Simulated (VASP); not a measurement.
A convergence study with VASP on Ni (fcc): a few settings are varied, all else stays as given below, so the limit is that of these other settings. The cell's lengths are 1 % over those of the tabulated start, so it is off equilibrium.

```
CELL_PARAMETERS angstrom
      0.00000     1.77760     1.77760
      1.77760     0.00000     1.77760
      1.77760     1.77760     0.00000
ATOMIC_POSITIONS crystal
  Ni 0.00000 0.00000 0.00000
```
Starting moments (μB, in the order of the record's atoms Ni): 0.8.

Level of theory: PBEsol GGA, VASP's PBE PAW potentials (set 64) (plane waves; VASP). The last row used: ADDGRID = .TRUE., 500 eV cut-off, 20×20×20 Γ-centred mesh, first-order Methfessel-Paxton smearing of 0.10 eV, potentials Ni.

```json
[
 {"setting": "ADDGRID = unset, ENCUT = 200, PREC = Low", "E (eV/atom)": "-5.6011", "pressure (GPa)": "-132.58", "moment (μB)": "0.607", "plane waves": "77"},
 {"setting": "ADDGRID = unset, ENCUT = 200, PREC = Normal", "E (eV/atom)": "-5.6010", "pressure (GPa)": "-132.83", "moment (μB)": "0.607", "plane waves": "77"},
 {"setting": "ADDGRID = .TRUE., ENCUT = 200, PREC = Normal", "E (eV/atom)": "-5.6010", "pressure (GPa)": "-132.88", "moment (μB)": "0.607", "plane waves": "77"},
 {"setting": "ADDGRID = .TRUE., ENCUT = 200, PREC = Accurate", "E (eV/atom)": "-5.6009", "pressure (GPa)": "-132.93", "moment (μB)": "0.607", "plane waves": "77"},
 {"setting": "ADDGRID = unset, ENCUT = 300, PREC = Low", "E (eV/atom)": "-6.1031", "pressure (GPa)": "-14.98", "moment (μB)": "0.638", "plane waves": "141"},
 {"setting": "ADDGRID = unset, ENCUT = 300, PREC = Normal", "E (eV/atom)": "-6.1028", "pressure (GPa)": "-15.31", "moment (μB)": "0.638", "plane waves": "141"},
 {"setting": "ADDGRID = .TRUE., ENCUT = 300, PREC = Normal", "E (eV/atom)": "-6.1028", "pressure (GPa)": "-15.32", "moment (μB)": "0.638", "plane waves": "141"},
 {"setting": "ADDGRID = .TRUE., ENCUT = 300, PREC = Accurate", "E (eV/atom)": "[?]", "pressure (GPa)": "-15.31", "moment (μB)": "0.638", "plane waves": "141"},
 {"setting": "ADDGRID = unset, ENCUT = 400, PREC = Low", "E (eV/atom)": "[?]", "pressure (GPa)": "[?]", "moment (μB)": "0.637", "plane waves": "212"},
 {"setting": "ADDGRID = unset, ENCUT = 400, PREC = Normal", "E (eV/atom)": "-6.0938", "pressure (GPa)": "-15.49", "moment (μB)": "0.637", "plane waves": "212"},
 {"setting": "ADDGRID = .TRUE., ENCUT = 400, PREC = Normal", "E (eV/atom)": "-6.0938", "pressure (GPa)": "-15.50", "moment (μB)": "0.637", "plane waves": "212"},
 {"setting": "ADDGRID = .TRUE., ENCUT = 400, PREC = Accurate", "E (eV/atom)": "-6.0938", "pressure (GPa)": "-15.49", "moment (μB)": "0.637", "plane waves": "212"},
 {"setting": "ADDGRID = unset, ENCUT = 500, PREC = Low", "E (eV/atom)": "-6.0930", "pressure (GPa)": "-14.56", "moment (μB)": "0.637", "plane waves": "302"},
 {"setting": "ADDGRID = unset, ENCUT = 500, PREC = Normal", "E (eV/atom)": "-6.0926", "pressure (GPa)": "-14.89", "moment (μB)": "0.637", "plane waves": "302"},
 {"setting": "ADDGRID = .TRUE., ENCUT = 500, PREC = Normal", "E (eV/atom)": "-6.0926", "pressure (GPa)": "-14.90", "moment (μB)": "0.637", "plane waves": "302"},
 {"setting": "ADDGRID = .TRUE., ENCUT = 500, PREC = Accurate", "E (eV/atom)": "-6.0926", "pressure (GPa)": "-14.90", "moment (μB)": "0.637", "plane waves": "302"}
]
```

Problem. Complete the blanks.

Solution. 
- ADDGRID = unset, ENCUT = 400, PREC = Low, E (eV/atom): -6.0942
- ADDGRID = unset, ENCUT = 400, PREC = Low, pressure (GPa): -15.16
- ADDGRID = .TRUE., ENCUT = 300, PREC = Accurate, E (eV/atom): -6.1029

Left out are rungs that failed or repeat a setting and relaxations that didn't move; long series are thinned to 24 rows.

The compound is Ni in the fcc structure. The cell was not relaxed at this level. The spin order is the one that the start imposed; others were not tried in this run.
